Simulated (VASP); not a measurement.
Method: PBEsol GGA, VASP's PBE PAW potentials (set 64) (plane waves; VASP).

The input files of a VASP run:

INCAR:
```
SYSTEM = HgO
PREC = Accurate; ENCUT = 520; LREAL = F
LASPH = T; ICHARG = 11
EDIFF = 1E-7; NELM = 100; ALGO = Normal
LMAXMIX = 6
ISMEAR = 0; SIGMA = 0.05
GGA = PS
LWAVE = F; LCHARG = F; LORBIT = 11
```

File KPOINTS:
```
k-points along high-symmetry lines
10
Line-mode
Reciprocal
  0.000000   0.000000   0.000000 ! GAMMA
  0.500000   0.000000   0.000000 ! M

  0.500000   0.000000   0.000000 ! M
  0.333333   0.333333   0.000000 ! K

  0.333333   0.333333   0.000000 ! K
  0.000000   0.000000   0.000000 ! GAMMA

  0.000000   0.000000   0.000000 ! GAMMA
  0.000000   0.000000   0.500000 ! A

  0.000000   0.000000   0.500000 ! A
  0.500000   0.000000   0.500000 ! L

  0.500000   0.000000   0.500000 ! L
  0.333333   0.333333   0.500000 ! H

  0.333333   0.333333   0.500000 ! H
  0.000000   0.000000   0.500000 ! A

  0.500000   0.000000   0.500000 ! L
  0.500000   0.000000   0.000000 ! M

  0.333333   0.333333   0.500000 ! H
  0.333333   0.333333   0.000000 ! K
```

**POSCAR**
```
HgO
1
    3.5974708826     0.0000000000    -0.0000000000
   -1.7987354413     3.1155010018     0.0000000000
    0.0000000000    -0.0000000000     8.7318934675
Hg O
3 3
Direct
  0.2464021626   0.2464021626   0.5000000000
  0.7535978374   0.0000000000   0.8333330000
  0.0000000000   0.7535978374   0.1666670000
  0.5340392184   0.5340392184   0.0000000000
  0.4659607816   0.0000000000   0.3333330000
  1.0000000000   0.4659607816   0.6666670000
```

POTCAR, in this order: Hg O (PBE.64 set). Program: vasp_std. Read from the step before: CHGCAR.

Output

File OSZICAR:
```
       N       E                     dE             d eps       ncg     rms          rms(c)
DAV:   1     0.463837578052E+03    0.46384E+03   -0.29093E+04  5760   0.166E+03
DAV:   2     0.833029283291E+01   -0.45551E+03   -0.44376E+03  6480   0.427E+02
DAV:   3    -0.188160407492E+02   -0.27146E+02   -0.26732E+02  7024   0.105E+02
DAV:   4    -0.190868054614E+02   -0.27076E+00   -0.27062E+00  5880   0.109E+01
DAV:   5    -0.190895534765E+02   -0.27480E-02   -0.27476E-02  7000   0.904E-01
DAV:   6    -0.190896103074E+02   -0.56831E-04   -0.56831E-04  5984   0.105E-01
DAV:   7    -0.190896123354E+02   -0.20281E-05   -0.20280E-05  6856   0.155E-02
DAV:   8    -0.190896124139E+02   -0.78513E-07   -0.78484E-07  4584   0.255E-03
   1 F= -.19089612E+02 E0= -.19089612E+02  d E =-.132922E-10
```

File OUTCAR:
```
 val. band max:        0.9450571282   @ k =   0.1667   0.0000   0.5000

 cond. band min:       2.1467188819   @ k =   0.0370   0.0370   0.0000



 k-point     1 :       0.0000    0.0000    0.0000
  band No.  band energies     occupation
      1     -16.7101      2.00000
      2     -16.0384      2.00000
      3     -16.0383      2.00000
      4      -6.0411      2.00000
      5      -6.0411      2.00000
      6      -5.5201      2.00000
      7      -5.4066      2.00000
      8      -5.4066      2.00000
      9      -4.8994      2.00000
     10      -4.6237      2.00000
     11      -4.4422      2.00000
     12      -4.4422      2.00000
     13      -4.2289      2.00000
     14      -4.2289      2.00000
     15      -4.0632      2.00000
     16      -4.0632      2.00000
     17      -4.0221      2.00000
     18      -3.8295      2.00000
     19      -2.5538      2.00000
     20      -2.5538      2.00000
     21      -1.2895      2.00000
     22      -1.1841      2.00000
     23      -0.7274      2.00000
     24      -0.7274      2.00000
     25       0.4802      2.00000
     26       0.8012      2.00000
     27       0.8013      2.00000
     28       2.1562      0.00000
     29       4.2567      0.00000
     30       4.2568      0.00000
     31       7.9804      0.00000
     32       7.9804      0.00000

 k-point     2 :       0.0556    0.0000    0.0000
  band No.  band energies     occupation
      1     -16.7004      2.00000
      2     -16.0371      2.00000
      3     -16.0347      2.00000
      4      -6.0493      2.00000
      5      -6.0385      2.00000
      6      -5.5073      2.00000
      7      -5.3949      2.00000
      8      -5.3733      2.00000
      9      -4.8960      2.00000
     10      -4.6219      2.00000
     11      -4.4461      2.00000
     12      -4.4280      2.00000
     13      -4.2366      2.00000
     14      -4.2311      2.00000
     15      -4.0760      2.00000
     16      -4.0678      2.00000
     17      -4.0152      2.00000
...
```

The density is held fixed in this step, so its total energy and stress have no physical meaning. Without a dispersion term in the relaxation, distances and binding between the weakly bound layers, chains or molecules are unreliable, and so is what depends on them. Unless said otherwise, spin-orbit coupling is left out, though it shifts the bands of the heavy elements here.

The structure comes from a computed database's HgO entry (P3_121); how it stands against other phases isn't given here. It was relaxed first.
